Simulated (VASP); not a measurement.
# Lattice vibrations of KMgF3

Wanted: whether KMgF3 is dynamically stable, and its vibrational spectrum. The start is a cell from a database of measured crystal structures.

Main program and level: VASP 6.6.1; PBEsol; plane waves and PAW (K_pv, Mg, F).

## (1) The starting structure

Symmetry: Pm-3m, No. 221, cubic system. Conventional cell: a = 3.986 Å, b = 3.986 Å, c = 3.986 Å, α = 90.00°, β = 90.00°, γ = 90.00°. K has 12 F at 2.82 Å nearest. Nearest to Mg lie 6 F at 1.99 Å. F has 2 Mg at 1.99 Å and 4 K at 2.82 Å nearest. Farther neighbours and most contacts between anions are not listed.

Structure file:

```cif
data_structure
_symmetry_space_group_name_H-M 'P 1'
_symmetry_Int_Tables_number 1
_cell_length_a 3.9859
_cell_length_b 3.9859
_cell_length_c 3.9859
_cell_angle_alpha 90.000
_cell_angle_beta 90.000
_cell_angle_gamma 90.000
_cell_volume 63.33
loop_
_atom_site_label
_atom_site_type_symbol
_atom_site_fract_x
_atom_site_fract_y
_atom_site_fract_z
_atom_site_occupancy
K1 K 0.50000 0.50000 0.50000 1
Mg2 Mg 0.00000 0.00000 0.00000 1
F3 F 0.00000 0.00000 0.50000 1
F4 F 0.00000 0.50000 0.00000 1
F5 F 0.50000 0.00000 0.00000 1
```

## (2) Relax the host

The later steps need the crystal at this functional's own lattice; a raised cutoff keeps the stress reliable while the cell changes.

File INCAR:

```
SYSTEM = KMgF3
PREC = Accurate
ENCUT = 520
EDIFF = 1E-06
NELM = 120
ISMEAR = 0
SIGMA = 0.05
LREAL = .FALSE.
ALGO = Normal
GGA = PS
NBANDS = 21
LORBIT = 11
LWAVE = .FALSE.
LCHARG = .FALSE.
KPAR = 4
IBRION = 2
NSW = 40
ISIF = 3
EDIFFG = -0.02
POTIM = 0.4
```

File POSCAR:

```
KMgF3
1.0
    3.9859000000      0.0000000000      0.0000000000
    0.0000000000      3.9859000000      0.0000000000
    0.0000000000      0.0000000000      3.9859000000
K Mg F
1 1 3
Direct
    0.5000000000      0.5000000000      0.5000000000
    0.0000000000      0.0000000000      0.0000000000
    0.0000000000      0.0000000000      0.5000000000
    0.0000000000      0.5000000000      0.0000000000
    0.5000000000      0.0000000000      0.0000000000
```

File KPOINTS:

```
Automatic mesh
0
Gamma
5 5 5
0 0 0
```

PAW data sets: K_pv, Mg and F (PBE family, release 64).

Run with:

```
$ mpirun -np 4 vasp_std
```

Log:

```text
[banner, memory and clock lines left out]
running    4 mpi-ranks, on    1 nodes
 distrk:  each k-point on    1 cores,    4 groups
 distr:  one band on    1 cores,    1 groups

 POSCAR found type information on POSCAR K MgF
 POSCAR found :  3 types and       5 ions
|                                                                             |
|               ----> ADVICE to this user running VASP <----                  |
|                                                                             |
|     You enforced a specific xc type in the INCAR file but a different       |
|     [... a line on the potential file left out ...]
|     I HOPE YOU KNOW WHAT YOU ARE DOING!                                     |
|                                                                             |

 LDA part: xc-table for (Slater+PW92), standard interpolation
 POSCAR, INCAR and KPOINTS ok, starting setup
 FFT: planning ... GRIDC
 FFT: planning ... GRID_SOFT
 FFT: planning ... GRID
 WAVECAR not read
 entering main loop
       N       E                     dE             d eps       ncg     rms          rms(c)
DAV:   1     0.225659560146E+03    0.22566E+03   -0.15485E+04   420   0.137E+03
DAV:   2    -0.135860596843E+02   -0.23925E+03   -0.22966E+03   541   0.335E+02
DAV:   3    -0.269428139490E+02   -0.13357E+02   -0.13333E+02   510   0.831E+01
DAV:   4    -0.270430004255E+02   -0.10019E+00   -0.10018E+00   460   0.789E+00
DAV:   5    -0.270436667579E+02   -0.66633E-03   -0.66633E-03   511   0.617E-01    0.809E+00
DAV:   6    -0.252002060938E+02    0.18435E+01   -0.68649E+00   483   0.199E+01    0.364E+00
DAV:   7    -0.251867791761E+02    0.13427E-01   -0.24370E-01   478   0.307E+00    0.214E+00
DAV:   8    -0.251783070139E+02    0.84722E-02   -0.62466E-02   486   0.267E+00    0.346E-01
DAV:   9    -0.251769909404E+02    0.13161E-02   -0.11609E-02   540   0.793E-01    0.942E-02
DAV:  10    -0.251772887558E+02   -0.29782E-03   -0.78565E-04   440   0.210E-01    0.529E-02
DAV:  11    -0.251772650521E+02    0.23704E-04   -0.10213E-04   485   0.755E-02    0.199E-02
DAV:  12    -0.251772667986E+02   -0.17465E-05   -0.95770E-06   443   0.224E-02    0.321E-03
DAV:  13    -0.251772668373E+02   -0.38687E-07   -0.58585E-07   360   0.563E-03
   1 F= -.25177267E+02 E0= -.25177267E+02  d E =-.251773E+02
 curvature:   0.00 expect dE= 0.000E+00 dE for cont linesearch  0.000E+00
 trial: gam= 0.00000 g(F)=  0.000E+00 g(S)=  0.132E-02 ort = 0.000E+00 (trialstep = 0.100E+01)
 search vector abs. value=  0.132E-02
 bond charge predicted
       N       E                     dE             d eps       ncg     rms          rms(c)
DAV:   1    -0.251868243718E+02   -0.95576E-02   -0.15258E-01   465   0.330E+00    0.742E-01
DAV:   2    -0.251785163248E+02    0.83080E-02   -0.37193E-02   475   0.137E+00    0.108E-01
DAV:   3    -0.251782421995E+02    0.27413E-03   -0.51727E-04   440   0.195E-01    0.609E-02
DAV:   4    -0.251781311924E+02    0.11101E-03   -0.13453E-04   475   0.103E-01    0.230E-02
DAV:   5    -0.251781263074E+02    0.48851E-05   -0.13124E-05   478   0.254E-02    0.518E-03
DAV:   6    -0.251781254938E+02    0.81353E-06   -0.59747E-07   255   0.609E-03
   2 F= -.25178125E+02 E0= -.25178125E+02  d E =-.858657E-03
 trial-energy change:   -0.000859  1 .order   -0.000848   -0.001319   -0.000378
 step:   1.3676(harm=  1.4012)  dis= 0.00000  next Energy=   -25.178195 (dE=-0.929E-03)
 reached required accuracy - stopping structural energy minimisation
```

The job ended after 15 s (4 MPI ranks of AMD EPYC 7R43, shared host; peak memory 0.61 GiB; 56 s of CPU time).

Lines that name or quote the potential files are left out of all logs, and their timing lines are given in words.

Parts of OUTCAR (step 2):

```text
ion  position               nearest neighbor table
   1  0.500  0.500  0.500-   3 2.82   4 2.82   5 2.82   4 2.82   5 2.82   3 2.82   5 2.82   5 2.82
                             3 2.82   4 2.82   4 2.82   3 2.82   2 3.45   2 3.45   2 3.45   2 3.45
   2  0.000  0.000  0.000-   3 1.99   4 1.99   5 1.99   3 1.99   4 1.99   5 1.99   1 3.45   1 3.45
                             1 3.45   1 3.45   1 3.45   1 3.45   1 3.45   1 3.45
   3  0.000  0.000  0.500-   2 1.99   2 1.99   1 2.82   1 2.82   1 2.82   1 2.82
   4  0.000  0.500  0.000-   2 1.99   2 1.99   1 2.82   1 2.82   1 2.82   1 2.82
   5  0.500  0.000  0.000-   2 1.99   2 1.99   1 2.82   1 2.82   1 2.82   1 2.82

  LATTYP: Found a simple cubic cell.
 ALAT       =     3.9859000000

 Subroutine GETGRP returns: Found 48 space group operations
 (whereof 48 operations were pure point group operations)

The static configuration has the point symmetry O_h .

 Found     10 irreducible k-points:

   k-points           NKPTS =     10   k-points in BZ     NKDIM =     10   number of bands    NBANDS=     21

   dimension x,y,z NGX =    30 NGY =   30 NGZ =   30
   dimension x,y,z NGXF=    60 NGYF=   60 NGZF=   60

   ENCUT  =  520.0 eV  38.22 Ry    6.18 a.u.   7.41  7.41  7.41*2*pi/ulx,y,z

   NELECT =      30.0000    total number of electrons

 k-points in reciprocal lattice and weights: Automatic mesh
   0.00000000  0.00000000  0.00000000       0.008
   0.20000000  0.00000000  0.00000000       0.048
   0.40000000  0.00000000  0.00000000       0.048
   0.20000000  0.20000000  0.00000000       0.096
   0.40000000  0.20000000  0.00000000       0.192
   0.40000000  0.40000000  0.00000000       0.096
   0.20000000  0.20000000  0.20000000       0.064
   0.40000000  0.20000000  0.20000000       0.192
   0.40000000  0.40000000  0.20000000       0.192
   0.40000000  0.40000000  0.40000000       0.064

 average (electrostatic) potential at core
       1 -12.3674       2 -39.2982       3 -78.6856       4 -78.6856       5 -78.6856

 E-fermi :  -2.7342

 k-point     1 :       0.0000    0.0000    0.0000
  band No.  band energies     occupation
    ...
     11      -3.5954      2.00000
     12      -3.5954      2.00000
     13      -3.2980      2.00000
     14      -3.2980      2.00000
     15      -3.2980      2.00000
     16       4.1051      0.00000
     17       6.9757      0.00000
     18       6.9757      0.00000
     19       9.2556      0.00000
     20       9.2556      0.00000
    ...

 k-point     2 :       0.2000    0.0000    0.0000
  band No.  band energies     occupation
    ...
     11      -3.6750      2.00000
     12      -3.6750      2.00000
     13      -3.6646      2.00000
     14      -3.3712      2.00000
     15      -3.3712      2.00000
     16       4.7902      0.00000
     17       7.3298      0.00000
     18       7.3806      0.00000
     19       9.4618      0.00000
     20       9.4681      0.00000
    ...

 k-point     3 :       0.4000    0.0000    0.0000
  band No.  band energies     occupation
    ...
     11      -3.8212      2.00000
     12      -3.8136      2.00000
     13      -3.8136      2.00000
     14      -3.4843      2.00000
     15      -3.4843      2.00000
     16       6.3238      0.00000
     17       7.6387      0.00000
     18       7.9496      0.00000
     19       9.8195      0.00000
     20       9.8195      0.00000
    ...

  Total        0.0683247      0.0683247      0.0683247      0.0000000      0.0000000     -0.0000000
  in kB        1.7191415      1.7191415      1.7191415      0.0000000      0.0000000     -0.0000000
  external PRESSURE =       1.7191415 kB  Pullay stress =       0.0000000 kB

  energy-cutoff  :      520.00
  volume of cell :       63.68
      direct lattice vectors                 reciprocal lattice vectors
     3.993242219 -0.000000000 -0.000000000     0.250423076  0.000000000  0.000000000
    -0.000000000  3.993242219 -0.000000000     0.000000000  0.250423076 -0.000000000
    -0.000000000  0.000000000  3.993242219     0.000000000  0.000000000  0.250423076

 POSITION                                       TOTAL-FORCE (eV/Angst)
 -----------------------------------------------------------------------------------
      1.99662      1.99662      1.99662         0.000000      0.000000      0.000000
      0.00000      0.00000      0.00000        -0.000000     -0.000000      0.000000
     -0.00000      0.00000      1.99662        -0.000000      0.000000      0.000000
     -0.00000      1.99662     -0.00000        -0.000000     -0.000000      0.000000
      1.99662     -0.00000     -0.00000        -0.000000     -0.000000      0.000000
 -----------------------------------------------------------------------------------
    total drift:                                0.000000     -0.000000      0.000000

  FREE ENERGIE OF THE ION-ELECTRON SYSTEM (eV)
  ---------------------------------------------------
  free  energy   TOTEN  =       -25.1781254938 eV

  energy  without entropy=      -25.1781254938  energy(sigma->0) =      -25.17812549

 reached required accuracy - stopping structural energy minimisation

 total charge
# of ion       s       p       d       tot
------------------------------------------
    1        0.069   6.118   0.085   6.272
    2        0.127   0.161   0.079   0.366
    3        1.728   4.394   0.000   6.122
    4        1.728   4.394   0.000   6.122
    5        1.728   4.394   0.000   6.122
--------------------------------------------------
tot          5.380  19.461   0.163  25.004

[... 3 further parts left out ...]
```

The gap is read on the k-mesh alone, so it is an upper bound where the band edges lie off the mesh. The PAW data sets were made with PBE, which is usual practice but a small mismatch for other functionals. The run keeps the 48 symmetry operations of its start, so it cannot find a distortion of lower symmetry.

Relaxation path:

| step | energy less that of the first step (eV) | largest force (eV/Å) | pressure (GPa) | volume (Å³) |
| --- | --- | --- | --- | --- |
| 1 | 0.0000 | 0.0000 | 0.60 | 63.33 |
| 2 | -0.0009 | 0.0000 | 0.17 | 63.68 |

| conventional cell, symmetrised | before | after | change |
| --- | --- | --- | --- |
| a (Å) | 3.986 | 3.993 | +0.2 % |
| b (Å) | 3.986 | 3.993 | +0.2 % |
| c (Å) | 3.986 | 3.993 | +0.2 % |
| volume (Å³/atom) | 12.67 | 12.74 | +0.6 % |

Final coordinates:

```
K Mg F
1.0
     3.99324    0.00000    0.00000
     0.00000    3.99324    0.00000
     0.00000    0.00000    3.99324
K Mg F
1 1 3
Direct
  0.50000 0.50000 0.50000
  0.00000 0.00000 0.00000
  0.00000 0.00000 0.50000
  0.00000 0.50000 0.00000
  0.50000 0.00000 0.00000
```

A gap read on the k-mesh alone can miss the band edges.

Numbers from this step:

| Item | Value |
| --- | --- |
| electronic cycles | 19 |
| electrons | 30 |
| free energy (TOTEN) | -25.18 eV |
| Fermi energy | -2.734 eV |
| pressure | 0.1719 GPa |
| labelled metallic, from the levels on this mesh | no |
| gap on the k-mesh | 7.138 eV |
| least direct gap on the k-mesh | 7.403 eV |

The run ended after 2 ionic steps, 0.001 eV below its first step, once forces and stress met EDIFFG = -0.02.

[end of part 1 of 5]

[Lines on the potential files, build, host, timing and source positions are cut from VASP's logs without a mark.]

[Logs are printed without paths, hosts, clocks, repeated set-up lines and the standing remarks that a program may print on its own settings, such as how far it seeks lower states.]

[Hosts, paths, dates, database ids (printed as entryN), source tags and the programs' standing remarks are cut or masked in the printed files.]

[Runs that stopped without an error message from VASP are left out.]
